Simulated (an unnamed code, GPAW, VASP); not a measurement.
MnSi (P2_13, 8 atoms in the cell) computed with different codes at matched settings

Self-consistent single point.

```
MnSi
1.0
    4.48425     0.00000     0.00000
    0.00000     4.48425     0.00000
    0.00000     0.00000     4.48425
Mn Si
4 4
Direct
  0.36354   0.13646   0.86354
  0.13646   0.86354   0.36354
  0.86354   0.36354   0.13646
  0.63646   0.63646   0.63646
  0.65422   0.84578   0.15422
  0.84578   0.15422   0.65422
  0.15422   0.65422   0.84578
  0.34578   0.34578   0.34578
```
Moments meant for the start (each program seeds them in its own way; μB, in the order of the atoms Mn Mn Mn Mn Si Si Si Si): 4.0 4.0 4.0 4.0 0.0 0.0 0.0 0.0.

Shared settings, as the unnamed code writes them: kpoints.mp_grid.grid = 4 4 4; scf.occupations.method = fermi_dirac; scf.occupations.width = 0.05 eV. Potentials and cutoffs stand in the table.

```
code                                           model  pressure (GPa)  largest force (eV/Å)  size of the net moment (μB/atom)  cutoff
------  --------------------------------------------  --------------  --------------------  --------------------------------  ------
GPAW    PBE, GPAW PAW datasets PBE (gpaw-data 1.0.1)            7.06                 0.155                              0.49  800 eV
unnamed                               PBE, PAW files            4.94                 0.097                              0.49  420 eV
VASP         PBE, VASP's PBE PAW potentials (set 64)            4.39                 0.109                              0.49  300 eV
```

Size of the force on each atom (eV/Å): Sizes of forces hide their directions.

| code | Mn1 | Mn2 | Mn3 | Mn4 | Si5 | Si6 | Si7 | Si8 |
|---|---|---|---|---|---|---|---|---|
| GPAW | 0.155 | 0.155 | 0.155 | 0.155 | 0.065 | 0.065 | 0.065 | 0.065 |
| unnamed code | 0.097 | 0.097 | 0.097 | 0.097 | 0.045 | 0.045 | 0.045 | 0.045 |
| VASP | 0.109 | 0.109 | 0.109 | 0.109 | 0.045 | 0.045 | 0.045 | 0.045 |

On the unnamed code's run: the moments shrank to a small part of their start, a low-spin state that need not be the lowest.

The spread over the programs that give each value: pressure within 2.67 GPa; largest force within 0.058 eV/Å; size of the net moment within 0.00 μB/atom.

The unnamed code's pressure is given at a fixed set of plane waves, as the other plane-wave codes print theirs; with its correction for the finite basis it is 5.18 GPa (the shift of 0.24 GPa shows how far the cutoff is from converged). In the pressure, GPAW (by 2.12) lies more than 1 GPa from the median of the plane-wave programs.

On the base mesh (5 5 5) the same programs gave: GPAW pressure 6.74 GPa; the unnamed code pressure 4.64 GPa; VASP pressure 4.14 GPa.

The values differ from the base mesh's, so the mesh still matters here: the table compares the programs at equal settings.

VASP's run is marked for a possible Pulay error in its stress at this cutoff; no cutoff test was made.

The starting cell comes from a database of computed structures (which also holds hypothetical and non-ambient phases and stackings), without a prior relaxation at this level.

Keys are those of the unnamed code.
